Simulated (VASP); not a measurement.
All values below come from PBE GGA, VASP's PBE PAW potentials (set 64) (plane waves; VASP).

Input for VASP

KPOINTS:
```
k-points along high-symmetry lines
15
Line-mode
Reciprocal
  0.000000   0.000000   0.000000 ! GAMMA
  0.000000   0.500000   0.000000 ! X

  0.000000   0.500000   0.000000 ! X
  0.500000   0.500000   0.000000 ! M

  0.500000   0.500000   0.000000 ! M
  0.000000   0.000000   0.000000 ! GAMMA

  0.000000   0.000000   0.000000 ! GAMMA
  0.500000   0.500000   0.500000 ! R

  0.500000   0.500000   0.500000 ! R
  0.000000   0.500000   0.000000 ! X

  0.500000   0.500000   0.500000 ! R
  0.500000   0.500000   0.000000 ! M
```

**INCAR**
```
ALGO=Normal
EDIFF=1E-7
ENCUT=520
GGA=PE
ICHARG=11
ISMEAR=0
LASPH=.TRUE.
LCHARG=.FALSE.
LMAXMIX=4
LORBIT=11
LREAL=.FALSE.
LWAVE=.FALSE.
NELM=100
PREC=Accurate
SIGMA=0.05
SYSTEM=TlCl
```

POSCAR:
```
TlCl
1
    3.8948864110     0.0000000000    -0.0000000000
   -0.0000000000     3.8948864110     0.0000000000
   -0.0000000000     0.0000000000     3.8948864110
Tl Cl
1 1
Direct
  0.0000000000   0.0000000000   0.0000000000
  0.5000000000   0.5000000000   0.5000000000
```

POTCAR, in this order: Tl_d Cl (PBE.64 set). Program: vasp_std. Read from the step before: CHGCAR.

Output of the run:

**OUTCAR**
```
 ion  position               nearest neighbor table
   1  0.000  0.000  0.000-   2 3.37   2 3.37   2 3.37   2 3.37   2 3.37   2 3.37   2 3.37   2 3.37
  LATTYP: Found a simple cubic cell.
 ALAT       =     3.8948864110
 Subroutine PRICEL returns:
 Original cell was already a primitive cell.
 Subroutine GETGRP returns: Found 48 space group operations
The static configuration has the point symmetry O_h .
The dynamic configuration has the point symmetry O_h .
 Subroutine INISYM returns: Found 48 space group operations
   k-points           NKPTS =     90   k-points in BZ     NKDIM =     90   number of bands    NBANDS=     14
   number of dos      NEDOS =    301   number of ions     NIONS =      2
   total plane-waves  NPLWV =  27000
   dimension x,y,z NGX =    30 NGY =   30 NGZ =   30
   dimension x,y,z NGXF=    60 NGYF=   60 NGZF=   60
   ions per type =               1   1
   PREC   = accura    normal or accurate (medium, high low for compatibility)
   ISTART =      0    job   : 0-new  1-cont  2-samecut
   ICHARG =     11    charge: 1-file 2-atom 10-const
   ISPIN  =      1    spin polarized calculation?
   LNONCOLLINEAR =      F non collinear calculations
   LSORBIT =      F    spin-orbit coupling
   INIWAV =      1    electr: 0-lowe 1-rand  2-diag
   ENCUT  =  520.0 eV  38.22 Ry    6.18 a.u.   7.24  7.24  7.24*2*pi/ulx,y,z
   NELM   =    100;   NELMIN=  2; NELMDL= -5     # of ELM steps
   EDIFF  = 0.1E-06   stopping-criterion for ELM
   LREAL  =      F    real-space projection
   NLSPLINE    = F    spline interpolate recip. space projectors
   LMAXMIX     =    4 max onsite mixed and CHGCAR
   VOSKOWN=      0    Vosko Wilk Nusair interpolation
   EDIFFG = 0.1E-05   stopping-criterion for IOM
   NSW    =      0    number of steps for IOM
   NBLOCK =      1;   KBLOCK =      1    inner block; outer block
   IBRION =     -1    ionic relax: 0-MD 1-quasi-New 2-CG
   NFREE  =      0    steps in history (QN), initial steepest desc. (CG)
   ISIF   =      2    stress and relaxation
   ISYM   =      2    0-nonsym 1-usesym 2-fastsym
   TEIN   =    0.0    initial temperature
   TEBEG  =    0.0;   TEEND  =   0.0 temperature during run
   SMASS  =  -3.00    Nose mass-parameter (am)
   PSTRESS=    0.0 pullay stress
   NELECT =      20.0000    total number of electrons
   EFERMI =   0.00;   METHOD = LEGACY
   ISMEAR =     0;   SIGMA  =   0.05  broadening in eV -4-tet -1-fermi 0-gaus
   IALGO  =     38    algorithm
   LDIAG  =      T    sub-space diagonalisation (order eigenvalues)
   IMIX   =      4    mixing-type and parameters
     AMIX     =   0.40;   BMIX     =  1.00
     AMIX_MAG =   1.60;   BMIX_MAG =  1.00
     AMIN     =   0.10
   GGA     = PE    functional components
   VOSKOWN =     0    Vosko Wilk Nusair interpolation
   LHFCALC =     F    Hartree Fock is set to
   LHFONE  =     F    Hartree Fock one center treatment
   AEXX    =    0.0000 exact exchange contribution
   IVDW    =     0    specifies the selected vdW correction
   LEPSILON=     F    determine dielectric tensor
   LRPA    =     F    only Hartree local field effects (RPA)
  energy-cutoff  :      520.00
  volume of cell :       59.09
      direct lattice vectors                 reciprocal lattice vectors
     3.894886411  0.000000000  0.000000000     0.256746897  0.000000000  0.000000000
     0.000000000  3.894886411  0.000000000     0.000000000  0.256746897  0.000000000
     0.000000000  0.000000000  3.894886411     0.000000000  0.000000000  0.256746897
 k-point     1 :   0.0000 0.0000 0.0000  plane waves:    1575
 k-point     2 :   0.0000 0.0357 0.0000  plane waves:    1575
 k-point     3 :   0.0000 0.0714 0.0000  plane waves:    1587
 k-point     4 :   0.0000 0.1071 0.0000  plane waves:    1583
 k-point     5 :   0.0000 0.1429 0.0000  plane waves:    1587
 k-point     6 :   0.0000 0.1786 0.0000  plane waves:    1595
 k-point     7 :   0.0000 0.2143 0.0000  plane waves:    1595
 k-point     8 :   0.0000 0.2500 0.0000  plane waves:    1582
 k-point     9 :   0.0000 0.2857 0.0000  plane waves:    1582
 k-point    10 :   0.0000 0.3214 0.0000  plane waves:    1582
 k-point    11 :   0.0000 0.3571 0.0000  plane waves:    1594
...
```

### OSZICAR
```
       N       E                     dE             d eps       ncg     rms          rms(c)
DAV:   1     0.961215907243E+02    0.96122E+02   -0.10211E+04  2616   0.126E+03
DAV:   2    -0.195498171803E+01   -0.98077E+02   -0.94403E+02  3210   0.253E+02
DAV:   3    -0.582540585634E+01   -0.38704E+01   -0.38640E+01  2772   0.448E+01
DAV:   4    -0.585368934501E+01   -0.28283E-01   -0.28280E-01  3090   0.459E+00
DAV:   5    -0.585403977872E+01   -0.35043E-03   -0.35043E-03  2940   0.504E-01
DAV:   6    -0.585404697662E+01   -0.71979E-05   -0.71979E-05  3078   0.696E-02
DAV:   7    -0.585404715285E+01   -0.17623E-06   -0.17623E-06  2976   0.103E-02
DAV:   8    -0.585404715712E+01   -0.42703E-08   -0.42604E-08  2278   0.170E-03
   1 F= -.58540472E+01 E0= -.58540472E+01  d E =-.251205E-12
```

OUTCAR:
```
 val. band max:        2.1998367259   @ k =   0.0000   0.5000   0.0000

 cond. band min:       4.3956500722   @ k =   0.0000   0.5000   0.0000



 k-point     1 :       0.0000    0.0000    0.0000
  band No.  band energies     occupation
      1     -11.2955      2.00000
      2      -7.6468      2.00000
      3      -7.6468      2.00000
      4      -7.4326      2.00000
      5      -7.4326      2.00000
      6      -7.4326      2.00000
      7      -2.2456      2.00000
      8       0.8880      2.00000
      9       0.8880      2.00000
     10       0.8880      2.00000
     11       9.8448      0.00000
     12       9.8448      0.00000
     13       9.8448      0.00000
     14      10.1557      0.00000

 k-point     2 :       0.0000    0.0357    0.0000
  band No.  band energies     occupation
      1     -11.2930      2.00000
      2      -7.6466      2.00000
      3      -7.6448      2.00000
      4      -7.4334      2.00000
      5      -7.4334      2.00000
      6      -7.4325      2.00000
      7      -2.2551      2.00000
      8       0.8925      2.00000
      9       0.8925      2.00000
     10       0.8961      2.00000
     11       9.5573      0.00000
     12       9.8314      0.00000
     13       9.8314      0.00000
     14      10.1638      0.00000

 k-point     3 :       0.0000    0.0714    0.0000
  band No.  band energies     occupation
      1     -11.2855      2.00000
      2      -7.6462      2.00000
      3      -7.6391      2.00000
      4      -7.4360      2.00000
      5      -7.4360      2.00000
      6      -7.4323      2.00000
      7      -2.2832      2.00000
      8       0.9059      2.00000
      9       0.9059      2.00000
     10       0.9207      2.00000
     11       9.1171      0.00000
     12       9.7919      0.00000
     13       9.7919      0.00000
     14      10.1881      0.00000

 k-point     4 :       0.0000    0.1071    0.0000
  band No.  band energies     occupation
      1     -11.2733      2.00000
...
```

The density is held fixed in this step, so its total energy and stress have no physical meaning. Unless said otherwise, spin-orbit coupling is left out, though it shifts the bands of the heavy elements here.

The compound is TlCl in the CsCl type structure. It was relaxed first.
